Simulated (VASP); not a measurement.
# GaP(110): relaxation, ionisation energy and affinity, part 4 of 4

Aim: ionisation energy and electron affinity of GaP(110), from a slab and a bulk run lined up through core potentials. The crystal is strained by +4 % in the plane, against this functional's own lattice.

VASP 6.6.1, plane waves and PAW; the level of theory is named at each step.

So far, gap on the k-mesh (eV): step 3 (band edges of the bulk) 1.52.

## 7. Vacuum level and density of states

Level of this step: PBE; plane waves and PAW (Ga, P) (VASP).

A static run writes the electrostatic potential without exchange and correlation (LVHAR), which is flat in the vacuum and gives the level to count from. The dipole correction cancels the field that unlike faces would set up across the vacuum.

The input, INCAR:

```
SYSTEM = GaP
PREC = Normal
ENCUT = 320
EDIFF = 1E-06
NELM = 120
ISMEAR = 0
SIGMA = 0.03
LREAL = Auto
ALGO = Fast
GGA = PE
NBANDS = 54
LORBIT = 11
LWAVE = .FALSE.
LCHARG = .TRUE.
KPAR = 2
IDIPOL = 3
LDIPOL = .TRUE.
DIPOL = 0.5 0.5 0.5
LVHAR = .TRUE.
LVACPOTAV = .TRUE.
NEDOS = 1500
```

The input, POSCAR:

```
GaP
1.0
    4.0695860214      0.0000000000      0.0000000000
    0.0000000000      5.7552637447      0.0000000000
    0.0000000000      0.0000000000     31.3868102032
Ga P
9 9
Direct
    0.0000000000      0.0611901089      0.2699608967
    0.5000000000      0.4911691152      0.3138717949
    0.0000000000      0.9945870968      0.3778527131
    0.5000000000      0.4932598081      0.4383368570
    0.0000000000      0.9945689728      0.5000000000
    0.5000000000      0.4932598081      0.5616631430
    0.0000000000      0.9945870968      0.6221472869
    0.5000000000      0.4911691152      0.6861282051
    0.0000000000      0.0611901089      0.7300391033
    0.0000000000      0.7329315669      0.3160939173
    0.5000000000      0.2564219921      0.2502696042
    0.0000000000      0.7380508249      0.4387449689
    0.5000000000      0.2404393690      0.3768340103
    0.0000000000      0.7380508249      0.5612550311
    0.5000000000      0.2393312636      0.5000000000
    0.0000000000      0.7329315669      0.6839060827
    0.5000000000      0.2404393690      0.6231659897
    0.5000000000      0.2564219921      0.7497303958
```

The input, KPOINTS:

```
Automatic mesh
0
Gamma
6 4 1
0 0 0
```

The input, KPOINTS_OPT:

```
Line mode
14
Line-mode
Reciprocal
  0.00000000   0.00000000   0.00000000 GAMMA
  0.50000000   0.00000000   0.00000000 X

  0.50000000   0.00000000   0.00000000 X
  0.50000000   0.50000000   0.00000000 S

  0.50000000   0.50000000   0.00000000 S
  0.00000000   0.50000000   0.00000000 Y

  0.00000000   0.50000000   0.00000000 Y
  0.00000000   0.00000000   0.00000000 GAMMA

  0.00000000   0.00000000   0.00000000 GAMMA
  0.50000000   0.50000000   0.00000000 S
```

Potentials, in the order of the species: Ga and P (PBE family, release 64).

Run with:

```sh
mpirun -np 4 vasp_std
```

The log of the run:

```text
[banner, memory and clock lines left out]
running    4 mpi-ranks, on    1 nodes
 distrk:  each k-point on    2 cores,    2 groups
 distr:  one band on    1 cores,    2 groups

 POSCAR found type information on POSCAR GaP
 POSCAR found :  2 types and      18 ions
 LDA part: xc-table for (Slater+PW92), standard interpolation
 POSCAR, INCAR and KPOINTS ok, starting setup
 FFT: planning ... GRIDC
 FFT: planning ... GRID_SOFT
 FFT: planning ... GRID
 WAVECAR not read
 entering main loop
       N       E                     dE             d eps       ncg     rms          rms(c)
DAV:   1     0.297588384171E+03    0.29759E+03   -0.18954E+04  1296   0.693E+02
DAV:   2    -0.456633460347E+02   -0.34325E+03   -0.33169E+03  1780   0.154E+02
DAV:   3    -0.805480759334E+02   -0.34885E+02   -0.34437E+02  1560   0.505E+01
DAV:   4    -0.819731816093E+02   -0.14251E+01   -0.14207E+01  1832   0.117E+01
DAV:   5    -0.820188054009E+02   -0.45624E-01   -0.45599E-01  1736   0.197E+00    0.135E+01
RMM:   6    -0.796234809232E+02    0.23953E+01   -0.34656E+00  1325   0.414E+00    0.798E+00
RMM:   7    -0.793791038657E+02    0.24438E+00   -0.39412E+00  1418   0.440E+00    0.234E+00
RMM:   8    -0.792821772021E+02    0.96927E-01   -0.52384E-01  1404   0.208E+00    0.471E-01
RMM:   9    -0.792830783323E+02   -0.90113E-03   -0.40501E-02  1667   0.725E-01    0.281E-01
RMM:  10    -0.792854993270E+02   -0.24210E-02   -0.14135E-02  1814   0.356E-01    0.166E-01
RMM:  11    -0.792856997446E+02   -0.20042E-03   -0.65090E-03  1529   0.212E-01    0.975E-02
RMM:  12    -0.792857176545E+02   -0.17910E-04   -0.79101E-04  1714   0.962E-02    0.736E-02
RMM:  13    -0.792858315076E+02   -0.11385E-03   -0.24987E-04  1740   0.495E-02    0.347E-02
RMM:  14    -0.792860417350E+02   -0.21023E-03   -0.21144E-04  1558   0.372E-02    0.216E-02
RMM:  15    -0.792861579807E+02   -0.11625E-03   -0.10691E-04  1669   0.250E-02    0.331E-02
RMM:  16    -0.792862078758E+02   -0.49895E-04   -0.20657E-05  1588   0.131E-02    0.131E-02
RMM:  17    -0.792862724965E+02   -0.64621E-04   -0.54257E-05  1685   0.157E-02    0.117E-02
RMM:  18    -0.792862795636E+02   -0.70670E-05   -0.36970E-06  1363   0.627E-03    0.859E-03
RMM:  19    -0.792862916909E+02   -0.12127E-04   -0.29431E-06  1232   0.407E-03    0.144E-03
RMM:  20    -0.792862975912E+02   -0.59003E-05   -0.44894E-07  1024   0.192E-03    0.195E-03
RMM:  21    -0.792863122004E+02   -0.14609E-04   -0.10106E-06  1195   0.194E-03    0.797E-04
RMM:  22    -0.792863161709E+02   -0.39705E-05   -0.14958E-07   768   0.109E-03    0.122E-03
RMM:  23    -0.792863231749E+02   -0.70041E-05   -0.16158E-07   695   0.929E-04    0.297E-04
RMM:  24    -0.792863242082E+02   -0.10333E-05   -0.50864E-08   522   0.778E-04    0.349E-04
RMM:  25    -0.792863250613E+02   -0.85310E-06   -0.41364E-08   509   0.735E-04
|                                                                             |
|           W    W    AA    RRRRR   N    N  II  N    N   GGGG   !!!           |
|           W    W   A  A   R    R  NN   N  II  NN   N  G    G  !!!           |
|           W    W  A    A  R    R  N N  N  II  N N  N  G       !!!           |
|           W WW W  AAAAAA  RRRRR   N  N N  II  N  N N  G  GGG   !            |
|           WW  WW  A    A  R   R   N   NN  II  N   NN  G    G                |
|           W    W  A    A  R    R  N    N  II  N    N   GGGG   !!!           |
|                                                                             |
|     Did not find any points to average over, which means that no vacuum     |
|     field-free region was found. Please increase the size of  your cell     |
|     in the dimension of the dipole correction to obtain accurate            |
|     workfunction values.                                                    |
|                                                                             |

   1 F= -.79286325E+02 E0= -.79286325E+02  d E =-.961789E-11
 Start KPOINTS_OPT (optional k-point list driver)
k-point batch [1-12\70]
       N       E                     dE             ncg
DAV:   1    -0.606205528621E+03   -0.72780E+04     1296
DAV:   2    -0.451920415207E+04   -0.39130E+04     1704
DAV:   3    -0.492263708493E+04   -0.40343E+03     1560
DAV:   4    -0.493905905538E+04   -0.16422E+02     1840
DAV:   5    -0.493947411846E+04   -0.41506E+00     1736
DAV:   6    -0.493949387403E+04   -0.19756E-01     1850
DAV:   7    -0.493949475516E+04   -0.88113E-03     1800
DAV:   8    -0.493949479882E+04   -0.43661E-04     1730
DAV:   9    -0.493949480108E+04   -0.22548E-05     1336
DAV:  10    -0.493949480122E+04   -0.14125E-06     1018
[...]
k-point batch [61-70\70]
       N       E                     dE             ncg
DAV:   1    -0.453781282586E+03   -0.12206E+05     1080
DAV:   2    -0.367004725638E+04   -0.32163E+04     1474
DAV:   3    -0.398087698090E+04   -0.31083E+03     1306
DAV:   4    -0.399258885313E+04   -0.11712E+02     1536
DAV:   5    -0.399295496051E+04   -0.36611E+00     1432
DAV:   6    -0.399297516949E+04   -0.20209E-01     1600
DAV:   7    -0.399297582984E+04   -0.66035E-03     1432
DAV:   8    -0.399297587419E+04   -0.44351E-04     1496
DAV:   9    -0.399297587587E+04   -0.16776E-05     1128
DAV:  10    -0.399297587600E+04   -0.12506E-06     1008
```

It took 90 s on 4 MPI ranks of Intel Xeon 6975P-C (Granite Rapids), shared host; peak memory 1.2 GiB.

Parts of OUTCAR (step 7):

```text
   NELECT =      72.0000    total number of electrons

 dipolmoment           0.000000      0.000000      0.000000 electrons x Angstroem

 E-fermi :  -1.0266

 k-point     1 :       0.0000    0.0000    0.0000
  band No.  band energies     occupation
    ...
     32      -1.4893      2.00000
     33      -1.3191      2.00000
     34      -1.2914      2.00000
     35      -1.2409      2.00000
     36      -1.1542      2.00000
     37       0.0616      0.00000
     38       0.4696      0.00000
     39       0.4704      0.00000
     40       0.7105      0.00000
     41       0.8500      0.00000
    ...

  Total      -18.2618808    -11.9007005     -0.5587497      0.0000000      0.0000000      0.0000000
  in kB      -39.8009502    -25.9370430     -1.2177700      0.0000000      0.0000000      0.0000000
  external PRESSURE =     -22.3185877 kB  Pullay stress =       0.0000000 kB

 POSITION                                       TOTAL-FORCE (eV/Angst)
 -----------------------------------------------------------------------------------
      0.00000      0.35217      8.47321        -0.000000      0.000287     -0.009902
      2.03479      2.82681      9.85143         0.000000      0.009594      0.013596
      0.00000      5.72411     11.85959        -0.000000     -0.000360     -0.004013
      2.03479      2.83884     13.75800        -0.000000     -0.004596      0.017080
      0.00000      5.72401     15.69341        -0.000000      0.015696     -0.000000
      2.03479      2.83884     17.62881        -0.000000     -0.004596     -0.017080
      0.00000      5.72411     19.52722        -0.000000     -0.000360      0.004013
      2.03479      2.82681     21.53538         0.000000      0.009594     -0.013596
      0.00000      0.35217     22.91360        -0.000000      0.000287      0.009902
      0.00000      4.21821      9.92118         0.000000      0.003846     -0.004350
      2.03479      1.47578      7.85516        -0.000000     -0.000601      0.011538
      0.00000      4.24768     13.77081        -0.000000     -0.011189      0.015984
      2.03479      1.38379     11.82762        -0.000000     -0.008199      0.008185
      0.00000      4.24768     17.61601        -0.000000     -0.011189     -0.015984
      2.03479      1.37741     15.69341        -0.000000      0.006741     -0.000000
      0.00000      4.21821     21.46563         0.000000      0.003846      0.004350
      2.03479      1.38379     19.55919        -0.000000     -0.008199     -0.008185
      2.03479      1.47578     23.53165        -0.000000     -0.000601     -0.011538
 -----------------------------------------------------------------------------------
    total drift:                               -0.000000      0.016280     -0.000006

  FREE ENERGIE OF THE ION-ELECTRON SYSTEM (eV)
  ---------------------------------------------------
  free  energy   TOTEN  =       -79.2863250613 eV

  energy  without entropy=      -79.2863250613  energy(sigma->0) =      -79.28632506

 vacuum level on the upper side and lower side of the slab         4.336         4.336

[... 7 parts as in an earlier step ...]

[... 10 further parts left out ...]
```

Numbers from this step:

- electronic cycles: 25
- Fermi energy: -1.027 eV
- least gap on mesh and path: 1.207 eV
- least direct gap on mesh and path: 1.216 eV
- vacuum levels: 4.336, 4.336 eV
- ionisation potentials of the upper and lower face: 5.481, 5.481 eV
- electron affinities of the upper and lower face: 4.274, 4.274 eV

The electronic bands at the labelled points (eV, zero at the valence-band top; v1 is the highest filled band, c1 the lowest empty one):

| point | v4 | v3 | v2 | v1 | c1 | c2 | c3 | c4 |
| --- | --- | --- | --- | --- | --- | --- | --- | --- |
| Γ | -0.17 | -0.15 | -0.10 | -0.01 | 1.21 | 1.61 | 1.62 | 1.86 |
| 0.54 of the way | -1.25 | -0.88 | -0.55 | -0.20 | 1.92 | 2.14 | 2.26 | 2.59 |
| X | -1.34 | -0.99 | -0.59 | -0.39 | 1.31 | 1.38 | 1.92 | 2.12 |
| 0.46 of the way | -1.16 | -1.00 | -0.53 | -0.35 | 1.58 | 1.71 | 2.36 | 2.51 |
| S | -1.04 | -0.93 | -0.52 | -0.28 | 1.52 | 2.00 | 2.10 | 2.78 |
| 0.46 of the way | -0.88 | -0.78 | -0.43 | -0.35 | 2.23 | 2.35 | 2.79 | 2.83 |
| Y | -0.95 | -0.94 | -0.59 | -0.59 | 1.32 | 1.36 | 1.58 | 1.81 |
| 0.46 of the way | -0.67 | -0.65 | -0.34 | -0.26 | 1.56 | 1.67 | 1.78 | 1.78 |
| Γ | -0.17 | -0.15 | -0.10 | -0.01 | 1.21 | 1.61 | 1.62 | 1.86 |
| 0.54 of the way | -0.84 | -0.80 | -0.46 | -0.25 | 1.96 | 2.12 | 2.45 | 2.56 |
| S | -1.04 | -0.93 | -0.52 | -0.28 | 1.52 | 2.00 | 2.10 | 2.78 |

Of the projections kept (Ga, P), the largest for each band there; the rest of the weight can lie on other orbitals:

| point | v4 | v3 | v2 | v1 | c1 | c2 | c3 | c4 |
| --- | --- | --- | --- | --- | --- | --- | --- | --- |
| Γ | P 0.67 | P 0.67 | P 0.69 | P 0.71 | Ga 0.54 | Ga 0.71 | Ga 0.57 | Ga 0.61 |
| X | P 0.57 | P 0.56 | P 0.69 | P 0.68 | Ga 0.83 | Ga 0.86 | Ga 0.70 | Ga 0.68 |
| S | P 0.59 | P 0.58 | P 0.68 | P 0.70 | Ga 0.74 | Ga 0.70 | Ga 0.60 | Ga 0.68 |
| Y | P 0.58 | P 0.59 | P 0.62 | P 0.60 | Ga 0.68 | Ga 0.66 | Ga 0.72 | Ga 0.57 |
| Γ | P 0.67 | P 0.67 | P 0.69 | P 0.71 | Ga 0.54 | Ga 0.71 | Ga 0.57 | Ga 0.61 |
| S | P 0.59 | P 0.58 | P 0.68 | P 0.70 | Ga 0.74 | Ga 0.70 | Ga 0.60 | Ga 0.68 |

The planar average of the electrostatic potential oscillates, so the rows of the table below give means over windows of 1.91 Å about each position, cut where the curve ends. Its maxima inside the range that stand out by 2 % of the span (Å: eV): 8.6: -0.0824, 10.9: 0.588, 12.8: 0.255, 14.7: 0.327, 16.7: 0.327, 18.6: 0.255, 20.5: 0.588, 22.8: -0.0824. Its minima: 8.0: -4.83, 10.0: -5.12, 11.8: -4.79, 13.8: -4.83, 15.7: -4.82, 17.6: -4.83, 19.6: -4.79, 21.4: -5.12, 23.4: -4.83.

Zero at the Fermi level. Table of planar average of the electrostatic potential by height; means over each step:

| height (Å) | planar average of the electrostatic potential (eV) |
| --- | --- |
| 0.95 | 5.36 |
| 2.86 | 5.36 |
| 4.77 | 5.35 |
| 6.68 | 3.34 |
| 8.59 | -2.50 |
| 10.50 | -2.57 |
| 12.41 | -2.47 |
| 14.32 | -2.50 |
| 16.23 | -2.50 |
| 18.14 | -2.50 |
| 20.05 | -2.43 |
| 21.96 | -2.95 |
| 23.87 | -0.427 |
| 25.78 | 5.25 |
| 27.69 | 5.36 |
| 29.60 | 5.36 |

Density of states in the PAW spheres, an atom over height of the layer and energy from the Fermi level.

Ten even steps from '_' (0.000 states/eV) to '@' (0.743 states/eV), each cell a mean:
```
__________________________
__________________________
##--::--..........--::--##
%%------::--::--::------%%
##====++++++**++++++====##
##==**++==++++++==++**==##
++==********##********==++
----++**++++++++++**++----
::--====++++==++++====--::
::------====++====------::
..::::..............::::..
..::..______..______..::..
..::..__..........__..::..
..::::..::::::::::..::::..
..==::..--......--..::==..
..**==::++------++::==**..
::%%##--@@%%%%%%@@--##%%::
__..::..++------++..::..__
__________________________
__________________________
__________________________
__________________________
```
Columns: height of the layer (Å) from 7.9 to 23.5 (not evenly spaced); rows upwards: energy from the Fermi level (eV) from -7.9 to 0.5.

Valence density in the cb plane at fractional x = 0.000, with atoms of Ga and P within 0.2 Å of it. It is the smooth field of the valence electrons, not physical close to the nuclei.

Ten even steps from '0' (-0.16 e/Å³) to '9' (0.76 e/Å³), each cell a mean:
```
11111111111111111112233345554443224444445422
11111111111111111111223457887654335678876543
11111111111111111111122358979964345798798543
11111111111111111111112358605963334783088533
11111111111111111111112247736753223585486422
11111111111111111111111235787632222468874322
11111111111111111111111223455322112245543221
11111111111111111111111122333221112223322211
11111111111111111111111222222221111222222111
11111111111111111111222222222122222111111222
11111111111111111112222222221222222211112222
11111111111111111112233333222222332221112223
11111111111111111112233333222223333222122333
11111111111111111112332123322233333322223333
11111111111111111112233224433333123332233321
```
Columns run along c (16.0 Å, from fractional 0.01 to 0.51 of the cell), rows up along b (5.8 Å). Atoms in or near the plane, at fractional coordinates: Ga at (0.27, 0.06), Ga at (0.38, 0.99), Ga at (0.50, 0.99), P at (0.32, 0.73), P at (0.44, 0.74).

Electrostatic potential energy in the cb plane at fractional x = 0.000, with atoms of Ga and P within 0.2 Å of it. With pseudopotentials it is smooth inside the atoms' cores, unlike the true potential.

Values in eV, 8 rows by 16 columns, each cell a mean:
```
  4   4   4   4   4   4   3  -3 -12  -9  -5  -9 -10  -6  -6  -8
  4   4   4   4   4   4   4   2   0 -28 -30  -4  -5 -34 -25  -5
  4   4   4   4   4   4   4   4   2 -29 -31   1   0 -33 -24   2
  4   4   4   4   4   4   4   4   3  -3  -3   3   3  -3  -1   3
  4   4   4   4   4   4   4   4   3   2   3   3   3   3   3   3
  4   4   4   4   4   4   4   2  -1   1   2   2   2   3   3   2
  4   4   4   4   4   4   4  -4 -10  -7   1  -6  -5   2   1  -7
  4   4   4   4   4   4   3  -8   2  -9  -1  -8  -8   1  -3  -5
```
Columns run along c (16.0 Å, from fractional 0.01 to 0.51 of the cell; values clipped at the 3rd and 97th percentile), rows up along b (5.8 Å). Atoms in or near the plane, at fractional coordinates: Ga at (0.27, 0.06), Ga at (0.38, 0.99), Ga at (0.50, 0.99), P at (0.32, 0.73), P at (0.44, 0.74).

The map of layer states is cut here 0.5 eV above the Fermi level, so it leaves out the states above that.

The vacuum level lies 5.48 eV above the highest filled level at the upper face; both faces agree, as the slab has next to no dipole.

The program found no field-free point at its default tolerance, but its printed level agrees with the flat part of the planar average.

## 8. Lining up bulk and slab

This step: band edges against the vacuum, PBE; plane waves and PAW (VASP 6.6.1).

No new run; the numbers come from the runs before.

Numbers from this step:

* ionisation energy: 5.227 eV
* offset spread: 0.03760 eV
* bulk gap: 0.7074 eV
* slab gap: 1.207 eV
* electron affinity: 4.520 eV
* buckling: 0.6180 Å
* tilt: 28.81 degree
* surface energy, relaxed: 0.7022 J/m²

The averaged core potentials of the four middle atoms lie -3.560 eV from those of the bulk run. The bulk valence top (2.669 eV), moved by that offset, is taken from the upper vacuum level (4.336 eV).

## 9. What came out

| Quantity | Value |
| --- | --- |
| ionisation energy | 5.23 eV |
| electron affinity | 4.52 eV |
| buckling | 0.618 Å |
| surface energy, relaxed | 0.702 J/m² |

In words: The bulk valence-band top lies 5.23 eV below the vacuum of GaP(110), strained by +4 % in the plane, and the conduction-band bottom 4.52 eV. The top layer buckles by 0.62 Å, a tilt of 29°, with P outermost, as the anion takes the dangling-bond electrons and the cation flattens towards sp². The surface costs 0.70 J/m² against the strained bulk. The slab's least gap is 1.21 eV, against 0.71 eV in the bulk. Confinement widens it, surface states can narrow it, and the two gaps need not lie at the same wave vector; the faces' own affinities count to the slab's lowest empty state. The offsets of the four middle atoms spread by 0.04 eV; a shift common to all four would not show in it. The bulk edges are read on a mesh, so a band minimum between its points makes the gap too large and the affinity too small. One thickness was run. Semilocal band edges put the valence top too high and the gap too small. Spin-orbit coupling, left out here, would raise the valence top further.

[Lines on the potential files, build, host, timing and source positions are cut from VASP's logs without a mark.]

[Logs are printed without paths, hosts, clocks, repeated set-up lines and the standing remarks that a program may print on its own settings, such as how far it seeks lower states.]

[Hosts, paths, dates, database ids (printed as entryN), source tags and the programs' standing remarks are cut or masked in the printed files.]

[Runs that stopped without an error message from VASP are left out.]

[In band tables of VASP the shares of atoms and orbitals are scaled to a sum of 1 inside the atoms' spheres.]
